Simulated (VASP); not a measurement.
Output of a VASP run:

### OSZICAR
```
...
DAV:   1    -0.439371895231E+02   -0.17839E+02   -0.25492E+02  5055   0.184E+02    0.477E+01
DAV:   2    -0.407949681581E+02    0.31422E+01   -0.22840E+02  4954   0.157E+02    0.385E+01
DAV:   3    -0.262926398551E+02    0.14502E+02   -0.15397E+02  4926   0.110E+02    0.171E+01
DAV:   4    -0.250271093630E+02    0.12655E+01   -0.61461E+00  5076   0.186E+01    0.976E+00
DAV:   5    -0.247442606270E+02    0.28285E+00   -0.36055E-01  5594   0.509E+00    0.732E+00
DAV:   6    -0.246009908390E+02    0.14327E+00   -0.34268E-01  5257   0.471E+00    0.313E+00
DAV:   7    -0.246214803745E+02   -0.20490E-01   -0.97356E-02  5455   0.232E+00    0.247E+00
DAV:   8    -0.246626231808E+02   -0.41143E-01   -0.10527E-01  5163   0.265E+00    0.110E+00
DAV:   9    -0.246759143670E+02   -0.13291E-01   -0.34404E-02  5522   0.151E+00    0.802E-01
DAV:  10    -0.246764909759E+02   -0.57661E-03   -0.94736E-03  5041   0.933E-01    0.325E-01
DAV:  11    -0.246767911848E+02   -0.30021E-03   -0.10680E-03  5624   0.298E-01    0.195E-01
DAV:  12    -0.246769367645E+02   -0.14558E-03   -0.12113E-04  5039   0.102E-01    0.766E-02
DAV:  13    -0.246769940746E+02   -0.57310E-04   -0.16609E-04  5419   0.115E-01    0.368E-02
DAV:  14    -0.246769989076E+02   -0.48330E-05   -0.12742E-05  4842   0.372E-02    0.885E-03
DAV:  15    -0.246769985459E+02    0.36170E-06   -0.60557E-07  2473   0.678E-03
   2 F= -.17138465E+02 E0= -.17137918E+02  d E =0.598871E-01  mag=     3.3664
       N       E                     dE             d eps       ncg     rms          rms(c)
DAV:   1    -0.323362938081E+02   -0.76593E+01   -0.75008E+01  4897   0.112E+02    0.265E+01
DAV:   2    -0.390751138376E+02   -0.67388E+01   -0.17717E+02  5363   0.123E+02    0.321E+01
DAV:   3    -0.255399129694E+02    0.13535E+02   -0.42995E+01  4963   0.593E+01    0.654E+00
DAV:   4    -0.255536756127E+02   -0.13763E-01   -0.16546E+00  5409   0.878E+00    0.461E+00
DAV:   5    -0.256067114411E+02   -0.53036E-01   -0.17019E-01  5354   0.295E+00    0.242E+00
DAV:   6    -0.256188668173E+02   -0.12155E-01   -0.10539E-01  5490   0.236E+00    0.637E-01
DAV:   7    -0.256153496093E+02    0.35172E-02   -0.27208E-02  5285   0.986E-01    0.763E-01
DAV:   8    -0.256175643971E+02   -0.22148E-02   -0.82936E-03  5155   0.802E-01    0.292E-01
DAV:   9    -0.256173927203E+02    0.17168E-03   -0.96151E-04  5251   0.225E-01    0.208E-01
DAV:  10    -0.256175473332E+02   -0.15461E-03   -0.13936E-04  5279   0.104E-01    0.102E-01
DAV:  11    -0.256176201977E+02   -0.72865E-04   -0.50630E-05  5442   0.596E-02    0.546E-02
DAV:  12    -0.256176498292E+02   -0.29631E-04   -0.43628E-05  5383   0.522E-02    0.203E-02
DAV:  13    -0.256176510319E+02   -0.12027E-05   -0.30509E-06  4195   0.135E-02    0.155E-02
DAV:  14    -0.256176519126E+02   -0.88068E-06   -0.89749E-07  3169   0.803E-03
   3 F= -.17393173E+02 E0= -.17392737E+02  d E =-.194821E+00  mag=     4.4912
       N       E                     dE             d eps       ncg     rms          rms(c)
DAV:   1    -0.256328820844E+02   -0.15231E-01   -0.24779E-02  4988   0.195E+00    0.439E-01
DAV:   2    -0.256333043457E+02   -0.42226E-03   -0.27340E-02  5089   0.186E+00    0.480E-01
DAV:   3    -0.256308601319E+02    0.24442E-02   -0.74699E-03  5087   0.100E+00    0.639E-02
DAV:   4    -0.256308453620E+02    0.14770E-04   -0.29055E-04  4918   0.857E-02    0.443E-02
DAV:   5    -0.256308254438E+02    0.19918E-04   -0.74968E-05  5319   0.789E-02    0.134E-02
DAV:   6    -0.256308255203E+02   -0.76501E-07   -0.16394E-06  3754   0.106E-02
   4 F= -.17393180E+02 E0= -.17392819E+02  d E =-.194828E+00  mag=     4.5065
```

File OUTCAR:
```
------------------------ aborting loop because EDIFF is reached ----------------------------------------
  FORCE on cell =-STRESS in cart. coord.  units (eV):
  Direction    XX          YY          ZZ          XY          YZ          ZX
  --------------------------------------------------------------------------------------
  Total        8.1995715      8.1995719      8.1719967      0.0000000     -0.0000000     -0.0000000
  in kB      199.0756113    199.0756224    198.4061286      0.0000000     -0.0000000     -0.0000000
  external PRESSURE =      -1.1475459 kB  Pullay stress =     200.0000000 kB
  volume of cell :       65.99
      direct lattice vectors                 reciprocal lattice vectors
     1.908593498 -3.305781002 -0.000000000     0.261973019 -0.151250189  0.000000000
     1.908593498  3.305781002 -0.000000000     0.261973019  0.151250189 -0.000000000
     0.000000000  0.000000000  5.229572226     0.000000000  0.000000000  0.191220229
 POSITION                                       TOTAL-FORCE (eV/Angst)
 -----------------------------------------------------------------------------------
      0.00000      0.00000      2.61479         0.000000     -0.000000     -0.000000
      0.00000      0.00000      0.00000        -0.000000     -0.000000     -0.000000
      1.90859      1.10193      1.30739        -0.000000      0.000000     -0.000000
      1.90859     -1.10193      3.92218        -0.000000     -0.000000      0.000000
 -----------------------------------------------------------------------------------
    total drift:                                0.000000      0.000000      0.000000
  FREE ENERGIE OF THE ION-ELECTRON SYSTEM (eV)
  ---------------------------------------------------
  free  energy   TOTEN  =       -25.6308255203 eV

  energy  without entropy=      -25.6297413960  energy(sigma->0) =      -25.63046415
  enthalpy is  TOTEN    =       -17.3931801114 eV   P V=        8.2376454089

 total charge

# of ion       s       p       d       tot
------------------------------------------
    1        0.331   6.322   5.281  11.934
    2        0.331   6.322   5.281  11.934
    3        1.110   1.385   0.092   2.587
    4        1.110   1.385   0.092   2.587
--------------------------------------------------
tot          2.882  15.414  10.745  29.041

 magnetization (x)

# of ion       s       p       d       tot
------------------------------------------
    1        0.025   0.026   2.238   2.290
    2        0.025   0.026   2.238   2.290
    3       -0.012  -0.087   0.006  -0.093
    4       -0.012  -0.087   0.006  -0.093
--------------------------------------------------
tot          0.026  -0.121   4.488   4.392

 reached required accuracy - stopping structural energy minimisation
```
(Selected blocks of OUTCAR.)

**POSCAR**
```
MnSb
1
    1.9583093980    -3.3918914647     0.0000000000
    1.9583093980     3.3918914647     0.0000000000
    0.0000000000     0.0000000000     5.3669062272
Mn Sb
2 2
Direct
  0.0000000000   0.0000000000   0.5000000000
  0.0000000000   0.0000000000   0.0000000000
  0.3333330000   0.6666670000   0.2500000000
  0.6666670000   0.3333330000   0.7500000000
```

**Question.** Reconstruct the remaining input files.

**Answer.** Several could match; the one computed here: the input of the run itself, PBE GGA, plane waves, VASP's PBE PAW potentials (set 64).

### INCAR
```
! general
SYSTEM   =  MnSb
PREC     =  Accurate
ENCUT    =  500
LREAL    =  .FALSE.
LASPH    =  .TRUE.

! electronic loop
EDIFF    =  1E-6
NELM     =  100
ALGO     =  Normal
LMAXMIX  =  4

! smearing
ISMEAR   =  1
SIGMA    =  0.1

! functional
GGA      =  PE

! spin
ISPIN    =  2
MAGMOM   =  2*3.2 2*-0.1

! ions
IBRION   =  2
NSW      =  40
ISIF     =  3
EDIFFG   =  -0.02
PSTRESS  =  200

! output
LWAVE    =  .FALSE.
LCHARG   =  .FALSE.
LORBIT   =  10
```

File KPOINTS:
```
Automatic mesh
0
Gamma
9 9 6
0 0 0
```

POTCAR, in this order: Mn_pv Sb (PBE.64 set). Program: vasp_std.

Energy and stress use the plane-wave basis of the starting cell.

The compound is MnSb in the NiAs type structure. This run relaxes it under an external pressure of 20 GPa. Symmetry was kept, so distortions that lower it aren't found.
